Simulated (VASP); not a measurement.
These are PBE GGA with D3 dispersion (Becke-Johnson damping), VASP's PBE PAW potentials (set 64) (plane waves; VASP) values and carry that method's errors.

The input files of a VASP run:

### POSCAR
```
Bi slab of WS2/Bi
1
    9.4500000000     0.0000000000     0.0000000000
   -4.7250000000     8.1839400000     0.0000000000
    0.0000000000     0.0000000000    20.5504800000
Bi
16
Direct
  0.0000000000   0.0000000000   0.3705578240
  0.1666670000   0.3333330000   0.4450618854
  0.3333330000   0.1666670000   0.5549381146
  0.0000000000   0.0000000000   0.6294421760
  0.0000000000   0.5000000000   0.3705578240
  0.1666670000   0.8333330000   0.4450618854
  0.3333330000   0.6666670000   0.5549381146
  0.0000000000   0.5000000000   0.6294421760
  0.5000000000   0.0000000000   0.3705578240
  0.6666670000   0.3333330000   0.4450618854
  0.8333330000   0.1666670000   0.5549381146
  0.5000000000   0.0000000000   0.6294421760
  0.5000000000   0.5000000000   0.3705578240
  0.6666670000   0.8333330000   0.4450618854
  0.8333330000   0.6666670000   0.5549381146
  0.5000000000   0.5000000000   0.6294421760
```

File KPOINTS:
```
Automatic mesh
0
Gamma
3 3 1
0 0 0
```

INCAR:
```
IVDW = 12
DIPOL = 0.5 0.5 0.5
PREC = Normal
SIGMA = 0.1
LREAL = Auto   ! projection in real space or not
SYSTEM = Bi slab of WS2/Bi
NELMIN = 4
ALGO = Normal
LORBIT = 11
LVHAR = .TRUE.
ISMEAR = 1   ! Methfessel-Paxton
LCHARG = .FALSE.
IDIPOL = 3
LDIPOL = .TRUE.
LMAXMIX = 4   ! l cut-off of mixed one-centre charges
ENCUT = 350   ! plane-wave cut-off (eV)
EDIFF = 1E-6   ! SCF stop (eV)
SYMPREC = 1E-4
LWAVE = .FALSE.
NELM = 100   ! most electronic steps
LASPH = .TRUE.   ! aspherical one-centre terms
GGA = PE
```

POTCAR, in this order: Bi (PBE.64 set). Program: vasp_std. Read from the step before: WAVECAR.

What VASP printed:

**OUTCAR**
```
 ion  position               nearest neighbor table
   1  0.000  0.000  0.371-   2 3.13  14 3.13   6 3.13
   2  0.167  0.333  0.445-   1 3.13  13 3.13   5 3.13   3 3.54   7 3.54  11 3.54
   3  0.333  0.167  0.555-  16 3.13   4 3.13  12 3.13   2 3.54   6 3.54  10 3.54
   4  0.000  0.000  0.629-  15 3.13   3 3.13  11 3.13
   5  0.000  0.500  0.371-   6 3.13  10 3.13   2 3.13
   6  0.167  0.833  0.445-   5 3.13   9 3.13   1 3.13   7 3.54   3 3.54  15 3.54
   7  0.333  0.667  0.555-  12 3.13   8 3.13  16 3.13   6 3.54   2 3.54  14 3.54
   8  0.000  0.500  0.629-  11 3.13   7 3.13  15 3.13
   9  0.500  0.000  0.371-  10 3.13   6 3.13  14 3.13
  10  0.667  0.333  0.445-   9 3.13   5 3.13  13 3.13  11 3.54  15 3.54   3 3.54
  11  0.833  0.167  0.555-   8 3.13  12 3.13   4 3.13  10 3.54  14 3.54   2 3.54
  12  0.500  0.000  0.629-   7 3.13  11 3.13   3 3.13
  13  0.500  0.500  0.371-  14 3.13   2 3.13  10 3.13
  14  0.667  0.833  0.445-  13 3.13   1 3.13   9 3.13  15 3.54  11 3.54   7 3.54
  15  0.833  0.667  0.555-   4 3.13  16 3.13   8 3.13  14 3.54  10 3.54   6 3.54
  16  0.500  0.500  0.629-   3 3.13  15 3.13   7 3.13
  LATTYP: Found a hexagonal cell.
 ALAT       =     9.4500000000
 C/A-ratio  =     2.1746539683
 Subroutine PRICEL returns following result:
  LATTYP: Found a hexagonal cell.
 ALAT       =     4.7250000000
 C/A-ratio  =     4.3493079365
 Subroutine GETGRP returns: Found 12 space group operations
...
```

### OSZICAR
```
       N       E                     dE             d eps       ncg     rms          rms(c)
DAV:   1    -0.599288290107E+02   -0.59929E+02   -0.29848E-05   385   0.154E-02    0.587E-03
DAV:   2    -0.599288258707E+02    0.31401E-05   -0.12833E-05   273   0.100E-02    0.308E-03
DAV:   3    -0.599288259534E+02   -0.82699E-07   -0.18053E-06   198   0.342E-03    0.169E-03
DAV:   4    -0.599288262267E+02   -0.27329E-06   -0.27211E-07   174   0.193E-03
   1 F= -.64623762E+02 E0= -.64621790E+02  d E =-.591666E-02
```

OUTCAR:
```
------------------------ aborting loop because EDIFF is reached ----------------------------------------
 Edisp (eV)   -4.69494
  FORCE on cell =-STRESS in cart. coord.  units (eV):
  Direction    XX          YY          ZZ          XY          YZ          ZX
  --------------------------------------------------------------------------------------
  Total     -15.34753   -15.34753     0.68404     0.00000     0.00000    -0.00000
  in kB     -15.47152   -15.47152     0.68956     0.00000     0.00000    -0.00000
  external pressure =      -10.08 kB  Pullay stress =        0.00 kB
  volume of cell :     1589.34
      direct lattice vectors                 reciprocal lattice vectors
     9.450000000  0.000000000  0.000000000     0.105820106  0.061095267  0.000000000
    -4.725000000  8.183940000  0.000000000     0.000000000  0.122190534  0.000000000
     0.000000000  0.000000000 20.550480000     0.000000000  0.000000000  0.048660664
 POSITION                                       TOTAL-FORCE (eV/Angst)
 -----------------------------------------------------------------------------------
      0.00000      0.00000      7.61514         0.000000      0.000000     -0.017087
      0.00000      2.72798      9.14624        -0.000000      0.000000      0.007230
      2.36250      1.36399     11.40424         0.000000     -0.000000     -0.007230
      0.00000      0.00000     12.93534         0.000000      0.000000      0.017087
     -2.36250      4.09197      7.61514         0.000000      0.000000     -0.017087
     -2.36250      6.81995      9.14624        -0.000000      0.000000      0.007230
     -0.00000      5.45596     11.40424         0.000000     -0.000000     -0.007230
     -2.36250      4.09197     12.93534         0.000000      0.000000      0.017087
      4.72500      0.00000      7.61514         0.000000      0.000000     -0.017087
      4.72500      2.72798      9.14624        -0.000000      0.000000      0.007230
      7.08750      1.36399     11.40424         0.000000     -0.000000     -0.007230
      4.72500      0.00000     12.93534         0.000000      0.000000      0.017087
      2.36250      4.09197      7.61514         0.000000      0.000000     -0.017087
      2.36250      6.81995      9.14624        -0.000000      0.000000      0.007230
      4.72500      5.45596     11.40424         0.000000     -0.000000     -0.007230
      2.36250      4.09197     12.93534         0.000000     -0.000000      0.017087
 -----------------------------------------------------------------------------------
    total drift:                                0.000000      0.000000      0.000000
  FREE ENERGIE OF THE ION-ELECTRON SYSTEM (eV)
  ---------------------------------------------------
  free  energy   TOTEN  =       -64.6237617654 eV

  energy  without entropy=      -64.6178451096  energy(sigma->0) =      -64.62178955

 total charge

# of ion       s       p       d       tot
------------------------------------------
    1        1.736   1.870   0.040   3.646
    2        1.738   1.876   0.065   3.679
    3        1.738   1.876   0.065   3.679
    4        1.736   1.870   0.040   3.646
    5        1.736   1.870   0.040   3.646
    6        1.738   1.876   0.065   3.679
    7        1.738   1.876   0.065   3.679
    8        1.736   1.870   0.040   3.646
    9        1.736   1.870   0.040   3.646
   10        1.738   1.876   0.065   3.679
   11        1.738   1.876   0.065   3.679
   12        1.736   1.870   0.040   3.646
   13        1.736   1.870   0.040   3.646
   14        1.738   1.876   0.065   3.679
   15        1.738   1.876   0.065   3.679
   16        1.736   1.870   0.040   3.646
--------------------------------------------------
tot         27.795  29.971   0.840  58.606
```
(Selected blocks of OUTCAR.)

**OUTCAR**
```
 val. band max:       -1.1429853206   @ k =   0.0000   0.0000   0.0000

 cond. band min:      -0.4963515447   @ k =   0.3333   0.0000   0.0000


 Fermi energy:        -1.1375363293

 k-point     1 :       0.0000    0.0000    0.0000
  band No.  band energies     occupation
      1     -13.2617      2.00000
      2     -12.5804      2.00000
      3     -11.8501      2.00000
      4     -11.8501      2.00000
      5     -11.8501      2.00000
      6     -11.7615      2.00000
      7     -11.7614      2.00000
      8     -11.7614      2.00000
      9     -10.8686      2.00000
     10     -10.8686      2.00000
     11     -10.8686      2.00000
     12     -10.4025      2.00000
     13     -10.4025      2.00000
     14     -10.4025      2.00000
     15      -9.8702      2.00000
     16      -8.8163      2.00000
     17      -4.5188      2.00000
     18      -4.5188      2.00000
     19      -4.5188      2.00000
     20      -3.3470      2.00000
     21      -3.3470      2.00000
     22      -3.3470      2.00000
     23      -3.0298      2.00000
     24      -3.0298      2.00000
     25      -3.0298      2.00000
     26      -2.7173      2.00000
     27      -2.7173      2.00000
     28      -2.7173      2.00000
     29      -2.3717      2.00000
     30      -2.3717      2.00000
     31      -2.3717      2.00000
     32      -1.9905      2.00000
     33      -1.9905      2.00000
     34      -1.8580      2.00000
     35      -1.8580      2.00000
     36      -1.8580      2.00000
     37      -1.8555      2.00000
     38      -1.6514      2.00000
     39      -1.6513      2.00000
     40      -1.1831      1.68963
     41      -1.1430      1.09208
     42      -0.3389     -0.00000
     43      -0.3389     -0.00000
     44      -0.3389     -0.00000
     45       0.3513     -0.00000
     46       0.3514     -0.00000
     47       0.4613     -0.00000
     48       1.0296      0.00000
     49       1.0296      0.00000

 k-point     2 :       0.3333    0.0000    0.0000
...
```

Unless said otherwise, spin-orbit coupling is left out, though it shifts the bands of the heavy elements here.

The cell is a thin slab with vacuum, built from Bi (a7) and stretched in plane to fit a WS2 sheet, so its in-plane stress and bands are those of strained bismuth.
